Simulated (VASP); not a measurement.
Set up this calculation in VASP 6.6.1, as the native input.

* Task: relaxation of the atoms
* Functional: PBE
* Potentials or basis: VASP PAW PBE potentials, release 64 (Cr_pv, Te)
* Cutoff: 520 eV
* k mesh: 12 × 12 × 8
* Occupations: fermi-dirac, width 0.05 eV
* Spin: collinear spin, ferromagnetic start
* Starting moments: [3.0, 0.0, 0.0] μB
* Further INCAR settings: ALGO = Fast; EDIFF = 1e-06; IBRION = 2; EDIFFG = -0.01; NSW = 40

The structure of CrTe2 lies in POSCAR:

```
CrTe2
1.0
    3.8500000000      0.0000000000      0.0000000000
   -1.9250000000      3.3341978046      0.0000000000
    0.0000000000      0.0000000000      6.1300000000
Cr Te
1 2
Direct
    0.0000000000      0.0000000000      0.0000000000
    0.3333333333      0.6666666667      0.2530000000
    0.6666666667      0.3333333333      0.7470000000
```

The cell was built by a generator and isn't the measured one.

One way to write it, as run:

INCAR

```
SYSTEM = CrTe2
PREC = Accurate
ENCUT = 520
EDIFF = 1E-6
ISMEAR = -1
SIGMA = 0.05
LREAL = .FALSE.
LASPH = .TRUE.
NELM = 150
ALGO = Fast
ISIF = 2
LWAVE = .FALSE.
LCHARG = .FALSE.
ISPIN = 2
MAGMOM = 3 0 0
LORBIT = 11
LMAXMIX = 4
GGA = PE
IBRION = 2
NSW = 40
EDIFFG = -0.01
```

KPOINTS

```
Automatic mesh
0
G
  12 12 8
  0 0 0
```

Potentials or basis: VASP PAW PBE potentials, release 64 (Cr_pv, Te).

Launch:

```sh
$ cat potpaw_PBE.64/Cr_pv/POTCAR potpaw_PBE.64/Te/POTCAR > POTCAR
$ mpirun -np 1 vasp_std > vasp.out
```

It gave:

```
Energy gained by relaxing                             : 0.6 meV/atom
Ionic steps                                           : 3
Pressure after relaxing                               : -0.1 GPa
Band gap on the k mesh                                : none (metal or under the smearing width)
Net moment                                            : 2.48 μB per cell
Site moments                                          : Cr +2.77; Te -0.17 μB
Valence electrons inside the program's atomic spheres : Cr 10.65; Te 3.38
```

Caveat: this functional lacks dispersion, which binds the layers, so the pressure and a relaxed spacing across them are unreliable; a cell with one magnetic atom can't hold antiferromagnetic order, which such compounds often take.

Wall time 8.5 min on 1 thread of Intel(R) Xeon(R) Platinum 8488C (Sapphire Rapids), on a shared host, peak memory 0.45 GiB.
